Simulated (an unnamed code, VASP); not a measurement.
# HfO2 in two plane-wave programs, part 2 of 3

Wanted: the spread between two codes on one cell, functional and k mesh. The cell is taken from a series of runs on this material, whose earlier steps may have relaxed, scaled, displaced or heated it; both programs get it as it stands.

VASP 6.6.1 and the unnamed code.

So far: The starting structure; the unnamed code: zone-centre phonons, PBE, pair 1.

## Step 3: VASP: zone-centre phonons, PBE, pair 1

Level of this step: PBE; plane waves and PAW (Hf_pv, O) (VASP).

The same cell, functional and mesh now go to VASP, with its own data sets.

Lines of VASP's logs that name or quote its potential files are left out.

Input file INCAR:

```
SYSTEM = HfO2
PREC = Accurate
ENCUT = 600
EDIFF = 1E-08
NELM = 120
ISMEAR = 0
SIGMA = 0.01
LREAL = .FALSE.
ALGO = Normal
GGA = PE
NBANDS = 17
LASPH = .TRUE.
LORBIT = 11
LWAVE = .FALSE.
LCHARG = .FALSE.
ISIF = 2
IBRION = 8
GGA_COMPAT = .FALSE.
EFERMI = MIDGAP
NELMDL = -8
KPAR = 2
```

Input file POSCAR:

```
HfO2
1.0
    3.2428708921      0.0000000000      0.0000000000
   -1.6214354460      2.7003928594      0.0000000000
    0.0000000000      0.0000000000     28.7000000000
Hf O
1 2
Direct
    0.3331047383      0.6662094766      0.3484320557
    0.6667809642      0.3335619283      0.3887488773
    0.6667809642      0.3335619283      0.3081152340
```

Input file KPOINTS:

```
Automatic mesh
0
Gamma
12 12 1
0 0 0
```

Potentials, in the order of the species: Hf_pv and O (PBE family, release 64).

On the command line:

```sh
$ mpirun -np 2 vasp_std
```

Numbers of over 12 decimals in the logs are rounded to 6 here.

Log:

```text
[banner, memory and clock lines left out]
running    2 mpi-ranks, on    1 nodes
 distrk:  each k-point on    1 cores,    2 groups
 distr:  one band on    1 cores,    1 groups

 POSCAR found type information on POSCAR HfO
 POSCAR found :  2 types and       3 ions
 LDA part: xc-table for (Slater+PW92), standard interpolation
 POSCAR, INCAR and KPOINTS ok, starting setup
 FFT: planning ... GRIDC
 FFT: planning ... GRID_SOFT
 FFT: planning ... GRID
 WAVECAR not read
 entering main loop
       N       E                     dE             d eps       ncg     rms          rms(c)
DAV:   1     0.151987245587E+03    0.15199E+03   -0.10692E+04  1814   0.106E+03
DAV:   2    -0.108941785911E+02   -0.16288E+03   -0.15698E+03  1991   0.222E+02
DAV:   3    -0.334308418158E+02   -0.22537E+02   -0.22463E+02  1728   0.851E+01
DAV:   4    -0.338692601071E+02   -0.43842E+00   -0.43708E+00  2320   0.129E+01
DAV:   5    -0.338726115094E+02   -0.33514E-02   -0.33483E-02  1920   0.108E+00
DAV:   6    -0.338726796017E+02   -0.68092E-04   -0.68063E-04  2217   0.149E-01
DAV:   7    -0.338726819465E+02   -0.23447E-05   -0.23440E-05  2028   0.252E-02
DAV:   8    -0.338726820461E+02   -0.99672E-07   -0.99638E-07  2203   0.496E-03    0.452E+01
DAV:   9    -0.283549437066E+02    0.55177E+01   -0.27387E+01  1652   0.351E+01    0.434E+01
DAV:  10    -0.281368439131E+02    0.21810E+00   -0.17054E+00  1830   0.911E+00    0.328E+01
DAV:  11    -0.280945394765E+02    0.42304E-01   -0.54316E-01  1852   0.652E+00    0.111E+01
DAV:  12    -0.280634796013E+02    0.31060E-01   -0.61281E-02  1725   0.206E+00    0.107E+00
DAV:  13    -0.280635319959E+02   -0.52395E-04   -0.46405E-03  2105   0.470E-01    0.627E-01
DAV:  14    -0.280634800160E+02    0.51980E-04   -0.21550E-04  1980   0.999E-02    0.299E-01
[...]
DAV:  23    -0.280637421115E+02   -0.69898E-05   -0.32305E-07  1840   0.129E-03    0.113E-04
DAV:  24    -0.280637429534E+02   -0.84190E-06   -0.76223E-09  1786   0.256E-04    0.285E-04
DAV:  25    -0.280637443810E+02   -0.14276E-05   -0.37698E-08  1688   0.441E-04    0.361E-04
DAV:  26    -0.280637445427E+02   -0.16171E-06   -0.35372E-10  1668   0.101E-04    0.475E-05
DAV:  27    -0.280637447831E+02   -0.24039E-06   -0.30667E-09  1524   0.153E-04    0.718E-05
DAV:  28    -0.280637448031E+02   -0.19997E-07    0.36936E-10  1369   0.426E-05    0.176E-05
DAV:  29    -0.280637448144E+02   -0.11308E-07    0.40229E-10  1069   0.335E-05    0.106E-05
DAV:  30    -0.280637448227E+02   -0.82741E-08    0.44969E-10  1094   0.245E-05
   1 F= -.28063745E+02 E0= -.28063745E+02  d E =0.000000E+00
 Linear response reoptimize wavefunctions to high precision
DAV:   1    -0.280637448248E+02   -0.21455E-08    0.45347E-10  1379   0.148E-05
DAV:   2    -0.280637448248E+02    0.29104E-10    0.46352E-10   921   0.276E-06
 Linear response DOF=           6
 Linear response progress:
  Degree of freedom:   1/  6
       N       E                     dE             d eps       ncg     rms          rms(c)
RMM:   1    -0.219749806793E+00   -0.21975E+00    0.26965E+00  2942   0.102E+01
RMM:   2    -0.214392869518E+00    0.53569E-02   -0.29562E-02  3893   0.118E+00    0.964E-01
RMM:   3    -0.213639926034E+00    0.75294E-03   -0.10129E-03  4738   0.178E-01    0.542E-01
RMM:   4    -0.212880907406E+00    0.75902E-03   -0.21266E-04  5279   0.958E-02    0.186E-01
RMM:   5    -0.212608311465E+00    0.27260E-03   -0.35353E-05  5280   0.342E-02    0.231E-02
RMM:   6    -0.212622313465E+00   -0.14002E-04   -0.39135E-06  5303   0.115E-02    0.212E-02
RMM:   7    -0.212621077944E+00    0.12355E-05   -0.46128E-06  5833   0.307E-03    0.182E-02
RMM:   8    -0.212609935797E+00    0.11142E-04    0.59208E-07  5148   0.221E-03    0.477E-03
RMM:   9    -0.212611203233E+00   -0.12674E-05   -0.30432E-06  5397   0.704E-04    0.191E-03
RMM:  10    -0.212610947775E+00    0.25546E-06   -0.13329E-06  5831   0.261E-04    0.625E-04
RMM:  11    -0.212610909245E+00    0.38530E-07   -0.49735E-07  5453   0.110E-04    0.162E-04
RMM:  12    -0.212610980477E+00   -0.71232E-07   -0.29557E-07  5950   0.491E-05    0.127E-04
RMM:  13    -0.212611014759E+00   -0.34282E-07   -0.16668E-07  5409   0.272E-05    0.883E-06
RMM:  14    -0.212611027927E+00   -0.13168E-07   -0.86735E-08  5482   0.173E-05    0.488E-05
RMM:  15    -0.212611025808E+00    0.21185E-08   -0.48046E-08  5025   0.133E-05    0.680E-06
 first order change of Fermi-energy   0.23474E-03
 force on displaced ion       1 direction 1 : -10.265  -0.001   0.000
 Linear response progress:
  Degree of freedom:   2/  6
       N       E                     dE             d eps       ncg     rms          rms(c)
RMM:   1    -0.217716606847E+00   -0.21772E+00    0.27842E+00  1705   0.104E+01
RMM:   2    -0.211856785929E+00    0.58598E-02   -0.30440E-02  2264   0.119E+00    0.100E+00
RMM:   3    -0.211021400647E+00    0.83539E-03   -0.10270E-03  2710   0.181E-01    0.568E-01
RMM:   4    -0.210226738498E+00    0.79466E-03   -0.20167E-04  3005   0.976E-02    0.194E-01
RMM:   5    -0.209946398203E+00    0.28034E-03   -0.15007E-05  3061   0.356E-02    0.230E-02
RMM:   6    -0.209966261361E+00   -0.19863E-04   -0.17819E-05  2993   0.128E-02    0.213E-02
RMM:   7    -0.209965664215E+00    0.59715E-06   -0.59390E-06  3307   0.391E-03    0.194E-02
RMM:   8    -0.209963318900E+00    0.23453E-05   -0.79415E-06  3247   0.124E-03    0.124E-02
[...]
RMM:  11    -0.300406857161E+00   -0.38399E-05   -0.14230E-05  2889   0.341E-03    0.288E-03
RMM:  12    -0.300406720151E+00    0.13701E-06    0.89889E-06  2816   0.244E-03    0.144E-03
RMM:  13    -0.300406717382E+00    0.27691E-08    0.14471E-05  2866   0.105E-03    0.120E-03
RMM:  14    -0.300407235992E+00   -0.51861E-06    0.10905E-05  2892   0.993E-04    0.602E-04
RMM:  15    -0.300407093674E+00    0.14232E-06    0.60282E-06  2928   0.344E-04    0.163E-04
RMM:  16    -0.300407216922E+00   -0.12325E-06    0.59251E-07  2958   0.241E-04    0.102E-04
RMM:  17    -0.300407393466E+00   -0.17654E-06    0.39439E-07  2851   0.154E-04    0.767E-05
RMM:  18    -0.300407429788E+00   -0.36322E-07   -0.32333E-08  2970   0.715E-05    0.478E-05
RMM:  19    -0.300407452886E+00   -0.23098E-07   -0.23319E-08  2865   0.114E-04    0.427E-05
RMM:  20    -0.300407456687E+00   -0.38009E-08    0.43361E-08  2861   0.461E-05    0.958E-06
 first order change of Fermi-energy   0.71886E-04
 force on displaced ion       1 direction 3 :   0.000   0.005 -25.454
 Linear response progress:
  Degree of freedom:   4/  6
       N       E                     dE             d eps       ncg     rms          rms(c)
RMM:   1    -0.360860070273E+00   -0.36086E+00    0.31049E-01  5774   0.380E+00
RMM:   2    -0.357986887053E+00    0.28732E-02   -0.80254E-03  3811   0.604E-01    0.552E-01
RMM:   3    -0.359227378557E+00   -0.12405E-02   -0.75054E-04  3846   0.178E-01    0.333E-01
RMM:   4    -0.361513885948E+00   -0.22865E-02   -0.71093E-04  3755   0.182E-01    0.299E-02
RMM:   5    -0.361163683001E+00    0.35020E-03   -0.43577E-05  4170   0.368E-02    0.203E-02
RMM:   6    -0.361057504202E+00    0.10618E-03   -0.37177E-06  4308   0.124E-02    0.106E-02
RMM:   7    -0.361064768950E+00   -0.72647E-05   -0.36056E-07  4425   0.350E-03    0.568E-03
RMM:   8    -0.361063256611E+00    0.15123E-05   -0.33995E-08  4696   0.101E-03    0.369E-03
RMM:   9    -0.361068086936E+00   -0.48303E-05   -0.13448E-07  4597   0.725E-04    0.105E-03
RMM:  10    -0.361068224909E+00   -0.13797E-06   -0.11955E-08  4652   0.421E-04    0.173E-04
RMM:  11    -0.361067092295E+00    0.11326E-05   -0.41862E-07  4336   0.122E-04    0.599E-05
RMM:  12    -0.361067273314E+00   -0.18102E-06   -0.25716E-07  4940   0.432E-05    0.249E-05
RMM:  13    -0.361067319813E+00   -0.46499E-07   -0.54913E-08  4774   0.187E-05    0.117E-05
RMM:  14    -0.361067352053E+00   -0.32240E-07   -0.24563E-08  4495   0.153E-05    0.841E-06
RMM:  15    -0.361067349687E+00    0.23660E-08   -0.71959E-09  4314   0.131E-05    0.904E-07
 first order change of Fermi-energy   0.74573E-04
 force on displaced ion       2 direction 1 :  -0.773   0.047  -0.003
 Linear response progress:
  Degree of freedom:   5/  6
       N       E                     dE             d eps       ncg     rms          rms(c)
RMM:   1    -0.361464417325E+00   -0.36146E+00    0.29824E-01  3318   0.381E+00
RMM:   2    -0.357543091735E+00    0.39213E-02   -0.87223E-03  2219   0.626E-01    0.572E-01
RMM:   3    -0.358815611693E+00   -0.12725E-02   -0.77205E-04  2257   0.178E-01    0.346E-01
RMM:   4    -0.361131615983E+00   -0.23160E-02   -0.68426E-04  2152   0.180E-01    0.297E-02
RMM:   5    -0.360805496635E+00    0.32612E-03   -0.43978E-05  2436   0.364E-02    0.212E-02
RMM:   6    -0.360700829875E+00    0.10467E-03   -0.46646E-06  2537   0.132E-02    0.116E-02
RMM:   7    -0.360689217593E+00    0.11612E-04   -0.39273E-07  2654   0.351E-03    0.101E-02
RMM:   8    -0.360695989330E+00   -0.67717E-05   -0.11154E-07  2528   0.209E-03    0.388E-03
RMM:   9    -0.360697010807E+00   -0.10215E-05   -0.10893E-08  2554   0.125E-03    0.445E-04
RMM:  10    -0.360699124524E+00   -0.21137E-05   -0.13023E-09  2773   0.289E-04    0.215E-04
RMM:  11    -0.360699908767E+00   -0.78424E-06   -0.84891E-10  2688   0.118E-04    0.750E-05
RMM:  12    -0.360699876108E+00    0.32660E-07   -0.14197E-09  2701   0.612E-05    0.685E-05
RMM:  13    -0.360699892157E+00   -0.16049E-07   -0.22786E-08  2747   0.380E-05    0.271E-05
RMM:  14    -0.360699945404E+00   -0.53247E-07   -0.31532E-09  2720   0.513E-05    0.112E-05
RMM:  15    -0.360699921394E+00    0.24009E-07    0.43306E-09  2764   0.460E-05    0.729E-06
RMM:  16    -0.360699912948E+00    0.84460E-08    0.28401E-09  2735   0.353E-05    0.259E-06
 first order change of Fermi-energy   0.40381E+00
 force on displaced ion       2 direction 2 :  -0.000  -1.136  -0.716
 Linear response progress:
  Degree of freedom:   6/  6
       N       E                     dE             d eps       ncg     rms          rms(c)
RMM:   1    -0.406109924956E+00   -0.40611E+00    0.26578E-01  3117   0.369E+00
RMM:   2    -0.398573297469E+00    0.75366E-02   -0.85468E-03  2155   0.607E-01    0.560E-01
RMM:   3    -0.399111027081E+00   -0.53773E-03   -0.13949E-03  2303   0.217E-01    0.410E-01
RMM:   4    -0.400594937310E+00   -0.14839E-02   -0.18488E-03  2435   0.239E-01    0.983E-02
RMM:   5    -0.400383238945E+00    0.21170E-03   -0.28269E-04  2288   0.965E-02    0.354E-02
RMM:   6    -0.400186202516E+00    0.19704E-03   -0.21208E-05  2527   0.261E-02    0.216E-02
RMM:   7    -0.400051391117E+00    0.13481E-03   -0.46417E-06  2540   0.139E-02    0.906E-03
RMM:   8    -0.400027626528E+00    0.23765E-04   -0.10989E-06  2507   0.390E-03    0.399E-03
RMM:   9    -0.399995904322E+00    0.31722E-04   -0.10529E-06  2517   0.311E-03    0.133E-03
RMM:  10    -0.399970443847E+00    0.25460E-04   -0.28873E-06  2664   0.472E-03    0.249E-03
RMM:  11    -0.399958187023E+00    0.12257E-04   -0.60356E-07  2636   0.184E-03    0.657E-04
RMM:  12    -0.399951446437E+00    0.67406E-05   -0.34517E-07  2721   0.120E-03    0.176E-04
RMM:  13    -0.399949473334E+00    0.19731E-05   -0.19325E-07  2795   0.961E-04    0.414E-04
RMM:  14    -0.399948452569E+00    0.10208E-05    0.17929E-08  2770   0.419E-04    0.512E-05
RMM:  15    -0.399947776795E+00    0.67577E-06    0.44310E-07  2791   0.214E-04    0.761E-05
RMM:  16    -0.399947257678E+00    0.51912E-06    0.36587E-07  2795   0.160E-04    0.730E-05
RMM:  17    -0.399947081500E+00    0.17618E-06    0.22724E-07  2751   0.999E-05    0.926E-06
RMM:  18    -0.399947009859E+00    0.71641E-07    0.15846E-07  2756   0.931E-05    0.192E-05
RMM:  19    -0.399946967398E+00    0.42461E-07    0.10421E-07  2635   0.628E-05    0.259E-06
RMM:  20    -0.399946961589E+00    0.58089E-08    0.82259E-08  2535   0.270E-05    0.142E-06
 first order change of Fermi-energy  -0.25055E+01
 force on displaced ion       2 direction 3 :  -0.000  -0.676 -19.846
 Linear response finished
```

Parts of OUTCAR (step 3):

```text
ion  position               nearest neighbor table
   1  0.333  0.666  0.348-   2 2.14   3 2.14   2 2.19   2 2.19   3 2.19   3 2.19
   2  0.667  0.334  0.389-   1 2.14   1 2.19   1 2.19
   3  0.667  0.334  0.308-   1 2.14   1 2.19   1 2.19

  LATTYP: Found a base centered orthorhombic cell.
 ALAT       =     3.2428708921
 B/A-ratio  =     1.6654334688
 C/A-ratio  =     8.8501827408

 Subroutine GETGRP returns: Found  4 space group operations
 (whereof  2 operations were pure point group operations)

The static configuration has the point symmetry C_1h.
 The point group associated with its full space group is C_2v.

 Found     43 irreducible k-points:

   k-points           NKPTS =     43   k-points in BZ     NKDIM =     43   number of bands    NBANDS=     17

   dimension x,y,z NGX =    28 NGY =   28 NGZ =  240
   dimension x,y,z NGXF=    56 NGYF=   56 NGZF=  480

   ENCUT  =  600.0 eV  44.10 Ry    6.64 a.u.   6.48  6.29 57.32*2*pi/ulx,y,z

   NELECT =      22.0000    total number of electrons

 k-points in reciprocal lattice and weights: Automatic mesh
   0.00000000  0.00000000  0.00000000       0.007
   0.08333333 -0.00000000  0.00000000       0.028
   0.16666667 -0.00000000  0.00000000       0.028
   0.25000000 -0.00000000  0.00000000       0.028
   0.33333333 -0.00000000  0.00000000       0.028
   0.41666667 -0.00000000  0.00000000       0.028
   0.50000000 -0.00000000  0.00000000       0.014
   0.00000000  0.08333333  0.00000000       0.014
   0.08333333  0.08333333  0.00000000       0.028
[...]
0.16666667  0.41666667  0.00000000       0.014
   0.00000000  0.50000000  0.00000000       0.007

 average (electrostatic) potential at core
       1 -48.3055       2 -80.2279       3 -80.2279

  Total       -3.8169239     -2.1598333     -0.4216866     -0.0000000      0.0000000      0.0000000
  in kB      -24.3324355    -13.7686804     -2.6882021     -0.0000000      0.0000000      0.0000000
  external PRESSURE =     -13.5964393 kB  Pullay stress =       0.0000000 kB

  energy-cutoff  :      600.00
  volume of cell :      251.33
      direct lattice vectors                 reciprocal lattice vectors
     3.242870892  0.000000000  0.000000000     0.308368737  0.185158244  0.000000000
    -1.621435446  2.700392859  0.000000000     0.000000000  0.370316488  0.000000000
     0.000000000  0.000000000 28.700000000     0.000000000  0.000000000  0.034843206

 POSITION                                       TOTAL-FORCE (eV/Angst)
 -----------------------------------------------------------------------------------
      0.00000      1.79903     10.00000         0.000000      0.016622      0.000000
      1.62144      0.90075     11.15709        -0.000000     -0.008311     -0.146550
      1.62144      0.90075      8.84291        -0.000000     -0.008311      0.146550
 -----------------------------------------------------------------------------------
    total drift:                               -0.000001     -0.000239     -0.000098

 Eigenvectors and eigenvalues of the dynamical matrix
 ----------------------------------------------------

   1 f  =   20.304334 THz   127.575893 2PiTHz  677.279681 cm-1    83.971940 meV
             X         Y         Z           dx          dy          dz
      0.000000  1.799027 10.000000     0.000000    0.012997   -0.000000
      1.621435  0.900748 11.157093    -0.000000   -0.021720   -0.706713
      1.621435  0.900748  8.842907    -0.000000   -0.021720    0.706713

   2 f  =   15.159658 THz    95.250941 2PiTHz  505.671761 cm-1    62.695280 meV
             X         Y         Z           dx          dy          dz
      0.000000  1.799027 10.000000     0.000000   -0.000000    0.389529
      1.621435  0.900748 11.157093    -0.000000   -0.032023   -0.650467
      1.621435  0.900748  8.842907     0.000000    0.032023   -0.650467

   3 f  =    9.993909 THz    62.793585 2PiTHz  333.360935 cm-1    41.331470 meV
             X         Y         Z           dx          dy          dz
      0.000000  1.799027 10.000000    -0.000000   -0.389422   -0.000000
      1.621435  0.900748 11.157093     0.000000    0.650860   -0.023584
      1.621435  0.900748  8.842907     0.000000    0.650860    0.023584

   4 f  =    9.609813 THz    60.380237 2PiTHz  320.548862 cm-1    39.742976 meV
             X         Y         Z           dx          dy          dz
      0.000000  1.799027 10.000000    -0.390126    0.000000   -0.000000
      1.621435  0.900748 11.157093     0.651077   -0.000000    0.000000
      1.621435  0.900748  8.842907     0.651077   -0.000000   -0.000000

   5 f  =    0.005159 THz     0.032414 2PiTHz    0.172079 cm-1     0.021335 meV
             X         Y         Z           dx          dy          dz
      0.000000  1.799027 10.000000     0.000000   -0.000000    0.920832
      1.621435  0.900748 11.157093     0.000000   -0.000512    0.275743
      1.621435  0.900748  8.842907     0.000000    0.000512    0.275743

   6 f/i=    0.002300 THz     0.014451 2PiTHz    0.076719 cm-1     0.009512 meV
             X         Y         Z           dx          dy          dz
      0.000000  1.799027 10.000000     0.920762    0.000000   -0.000000
      1.621435  0.900748 11.157093     0.275861    0.000000   -0.000000
      1.621435  0.900748  8.842907     0.275861    0.000000   -0.000000

   7 f/i=    0.002899 THz     0.018214 2PiTHz    0.096697 cm-1     0.011989 meV
             X         Y         Z           dx          dy          dz
      0.000000  1.799027 10.000000     0.000000   -0.920968   -0.000000
      1.621435  0.900748 11.157093     0.000000   -0.275516   -0.000001
      1.621435  0.900748  8.842907     0.000000   -0.275516    0.000001

   8 f/i=    7.132466 THz    44.814603 2PiTHz  237.913442 cm-1    29.497494 meV
             X         Y         Z           dx          dy          dz
      0.000000  1.799027 10.000000    -0.000000    0.000000    0.018326
      1.621435  0.900748 11.157093    -0.000000    0.706381   -0.029288
      1.621435  0.900748  8.842907     0.000000   -0.706381   -0.029288

   9 f/i=    7.394450 THz    46.460698 2PiTHz  246.652293 cm-1    30.580973 meV
             X         Y         Z           dx          dy          dz
      0.000000  1.799027 10.000000     0.000000    0.000000   -0.000000
      1.621435  0.900748 11.157093    -0.707107   -0.000000    0.000000
      1.621435  0.900748  8.842907     0.707107    0.000000    0.000000

 ELASTIC MODULI CONTR FROM IONIC RELAXATION (kBar)
 Direction    XX          YY          ZZ          XY          YZ          ZX
 --------------------------------------------------------------------------------
 XX         -13.0536    -14.1074    -67.8885     -0.0000      0.0000      0.0000
 YY         -14.1074    -15.2535    -74.2725     -0.0000      0.0000      0.0000
 ZZ         -67.8885    -74.2725   -465.1324     -0.0000      0.0000     -0.0000
 XY          -0.0000     -0.0000     -0.0000     -2.2879      0.0000      0.0000
 YZ           0.0000      0.0000      0.0000      0.0000     -0.6449     -0.0000
 ZX           0.0000      0.0000     -0.0000      0.0000     -0.0000      0.0000
 --------------------------------------------------------------------------------
```

Harder data sets than Hf_pv exist (the GW ones), and pressures, volumes and forces can shift noticeably with them.

## Step 4: Side by side

Known differences besides the potentials themselves: fixed occupations in the unnamed code, narrow Gaussian smearing in VASP; the unnamed code cuts the interaction across the vacuum, VASP repeats the sheet without a dipole correction; the data sets hold 38 valence electrons in the unnamed code (on its PAW soft_1 files) and 22 in VASP; the cutoff is 420 eV in the unnamed code and 600 eV in VASP. Total energies have different zeros and are not compared.

The two programs side by side:

```csv
quantity,unnamed code,VASP,difference
"optical mode 1 (imaginary, printed as negative) (cm⁻¹)",-239.2,-246.7,+7.4
"optical mode 2 (imaginary, printed as negative) (cm⁻¹)",-231.3,-237.9,+6.6
optical mode 3 (cm⁻¹),327.3,320.5,+2.10 %
optical mode 4 (cm⁻¹),339.1,333.4,+1.72 %
optical mode 5 (cm⁻¹),513.9,505.7,+1.63 %
optical mode 6 (cm⁻¹),679.3,677.3,+0.29 %
```

Modes are paired by rising frequency, not by their patterns, so a pair may set unlike modes beside each other; they are those without the splitting of longitudinal modes. Where the cell holds vacuum, a pressure given here is an average over it and none of the material.

(Part 2 of 3 ends here.)

[Lines on the potential files, build, host, timing and source positions are cut from VASP's logs without a mark.]

[Logs are printed without paths, hosts, clocks, repeated set-up lines and the standing remarks that a program may print on its own settings, such as how far it seeks lower states.]

[Hosts, paths, dates, database ids (printed as entryN), source tags and the programs' standing remarks are cut or masked in the printed files.]

[VASP runs that did not converge can be left out without a line of their own.]
